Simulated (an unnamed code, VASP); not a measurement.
**One calculation of GaOs, two programs**

File INCAR:

```
SYSTEM = GaOs
PREC = Accurate
ENCUT = 520
EDIFF = 1E-6
ISMEAR = -1
SIGMA = 0.1
LREAL = .False.
LASPH = .True.
NELM = 100
ALGO = Fast
ISIF = 2
LWAVE = .False.
LCHARG = .False.
GGA = PS
NBANDS = 52
```

KPOINTS

```
Automatic mesh
0
Gamma
  7 7 7
  0 0 0
```

The input POSCAR:

```
GaOs
1.0
    4.8026734100      0.0000000000      0.0000000000
    0.0000000000      4.8026734100      0.0000000000
    0.0000000000      0.0000000000      4.8026734100
Ga Os
4 4
Direct
    0.8400000000      0.8400000000      0.8400000000
    0.6600000000      0.1600000000      0.3400000000
    0.3400000000      0.6600000000      0.1600000000
    0.1600000000      0.3400000000      0.6600000000
    0.1400000000      0.1400000000      0.1400000000
    0.3600000000      0.8600000000      0.6400000000
    0.6400000000      0.3600000000      0.8600000000
    0.8600000000      0.6400000000      0.3600000000
```

Input for the unnamed code:

```yaml
crystal:
  lattice:
    - [4.80267341, 0.0, 0.0]
    - [0.0, 4.80267341, 0.0]
    - [0.0, 0.0, 4.80267341]
  atoms:
    - { symbol: Ga, position: [0.84, 0.84, 0.84] }
    - { symbol: Ga, position: [0.66, 0.16, 0.34] }
    - { symbol: Ga, position: [0.34, 0.66, 0.16] }
    - { symbol: Ga, position: [0.16, 0.34, 0.66] }
    - { symbol: Os, position: [0.14, 0.14, 0.14] }
    - { symbol: Os, position: [0.36, 0.86, 0.64] }
    - { symbol: Os, position: [0.64, 0.36, 0.86] }
    - { symbol: Os, position: [0.86, 0.64, 0.36] }
  symmetry: { tolerance: 0.0003 }
kpoints:
  mp_grid: { grid: [7, 7, 7], shift: [0, 0, 0] }
  band_path:
    path:
      - [0.0, 0.0, 0.0]
      - [0.0, 0.5, 0.0]
      - [0.5, 0.5, 0.0]
      - [0.0, 0.0, 0.0]
      - [0.5, 0.5, 0.5]
      - [0.0, 0.5, 0.0]
      - [0.5, 0.5, 0.5]
      - [0.5, 0.5, 0.0]
      - [0.5, 0.0, 0.0]
    npoints: 7
magnetization:
  spin_polarized: false
scf:
  occupations: { method: fermi_dirac }
  lower_state_search: "off"
  max_iter: 200
hamiltonian:
  pseudopotentials: { kind: paw }
  xc: pbesol
basis:
  ecutwfc: 420
  fft_grid_basis: typed
output:
  forces: true
  stress: true
  eigenvalues: true
  bader: true
  populations: true
  elf: true
  write_potential: true
  volumetric_format: npy
  dos:
    e_range: [-12, 8]
    de: 0.05
    projected: { site_lists: { Ga: [Ga], Os: [Os] } }
checkpoint:
  read: saved_state
```

Alike in both runs: task single point; functional PBEsol; k mesh 7 × 7 × 7; no spin polarisation.

|  | VASP | unnamed code |
| --- | --- | --- |
| version | VASP 6.6.1 | unnamed code |
| potentials or method | VASP PAW PBE potentials, release 64 (Ga_d, Os) | PAW plane waves |
| plane-wave cutoff (eV) | 520 | 420 |
| occupations | fermi-dirac, width 0.1 eV | fermi-dirac |
| valence electrons in the cell | 84 | 116 |

```csv
,VASP,unnamed code,unnamed code less VASP
pressure (GPa),5.9,5.4,-0.53
rms of the force components (eV/Å),0.396,0.395,-0.0015
```

Atom by atom the forces differ by 0.005 eV/Å (rms over components). The two sets of potentials don't hold the same shells in valence.

Caveats: the PAW data sets were made with another functional, which shifts forces and pressure a little (VASP). Spin-orbit coupling is left out, which matters for the levels of Os.
